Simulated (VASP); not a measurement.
A VASP calculation is set up with these files.

**INCAR**
```
SYSTEM = ZnSnP2
PREC = Accurate
ENCUT = 300
EDIFF = 1E-6
NELM = 100
ALGO = Normal
LREAL = .FALSE.
LASPH = .TRUE.
ISMEAR = 0
SIGMA = 0.01
GGA = PE
LMAXMIX = 4
LWAVE = .FALSE.
LCHARG = .FALSE.
ISIF = 2
LSORBIT = .TRUE.
LNONCOLLINEAR = .TRUE.
MAGMOM = 0.0 0.0 0.0 0.0 0.0 0.0 0.0 0.0 0.0 0.0 0.0 0.0 0.0 0.0 0.0 0.0 0.0 0.0 0.0 0.0 0.0 0.0 0.0 0.0
GGA_COMPAT = .FALSE.
LORBIT = 11
```

KPOINTS:
```
Automatic mesh
0
Gamma
4 4 4
0 0 0
```

POSCAR:
```
ZnSnP2
1
   -2.8525520000     2.8525520000     5.7199240000
    2.8525520000    -2.8525520000     5.7199240000
    2.8525520000     2.8525520000    -5.7199240000
Zn Sn P
2 2 4
Direct
  0.7500000000   0.2500000000   0.5000000000
  0.0000000000   0.0000000000   0.0000000000
  0.2500000000   0.7500000000   0.5000000000
  0.5000000000   0.5000000000   0.0000000000
  0.3750000000   0.3536200000   0.4786200000
  0.6463800000   0.1250000000   0.0213800000
  0.8750000000   0.8963800000   0.5213800000
  0.1036200000   0.6250000000   0.9786200000
```

POTCAR, in this order: Zn Sn_d P (PBE.64 set). Program: vasp_ncl.

Q: Translate this PBE+SOC calculation to Quantum ESPRESSO's pw.x.

A: One equivalent input (not run):
```
&CONTROL
  calculation = 'scf'
  pseudo_dir = './pseudo'
  outdir = './out'
  tprnfor = .true.
  tstress = .true.
/
&SYSTEM
  ibrav = 0
  nat = 8
  ntyp = 3
  ecutwfc = 84
  occupations = 'smearing'
  smearing = 'gaussian'
  degauss = 0.000735
  input_dft = 'pbe'
  noncolin = .true.
  lspinorb = .true.
/
&ELECTRONS
  conv_thr = 7.3e-08
  electron_maxstep = 100
/
ATOMIC_SPECIES
  Zn 65.380 Zn.upf
  Sn 118.710 Sn.upf
  P 30.974 P.upf
CELL_PARAMETERS angstrom
    -2.8525520    2.8525520    5.7199240
     2.8525520   -2.8525520    5.7199240
     2.8525520    2.8525520   -5.7199240
ATOMIC_POSITIONS crystal
  Zn   0.7500000  0.2500000  0.5000000
  Zn   0.0000000  0.0000000  0.0000000
  Sn   0.2500000  0.7500000  0.5000000
  Sn   0.5000000  0.5000000  0.0000000
  P    0.3750000  0.3536200  0.4786200
  P    0.6463800  0.1250000  0.0213800
  P    0.8750000  0.8963800  0.5213800
  P    0.1036200  0.6250000  0.9786200
K_POINTS automatic
  4 4 4 0 0 0
```
What does not carry over: the potentials are each code's own (VASP's PAW set, PseudoDojo norm-conserving files, fully relativistic, in pw.x), so ENCUT and ecutwfc are chosen apart and not converted; conv_thr bounds pw.x's estimated SCF error, while EDIFF bounds the energy change between steps.

The structure comes from a computed database's ZnSnP2 entry; how it stands against other phases isn't given here. The cell was not relaxed at this level. The run is one of a series of settings (GGA_COMPAT = .FALSE., LNONCOLLINEAR = .TRUE., LSORBIT = .TRUE., MAGMOM = 0.0 0.0 0.0 0.0 0.0 0.0 0.0 0.0 0.0 0.0 0.0 0.0 0.0 0.0 0.0 0.0 0.0 0.0 0.0 0.0 0.0 0.0 0.0 0.0, program vasp_ncl against the base run), some of them coarse on purpose.
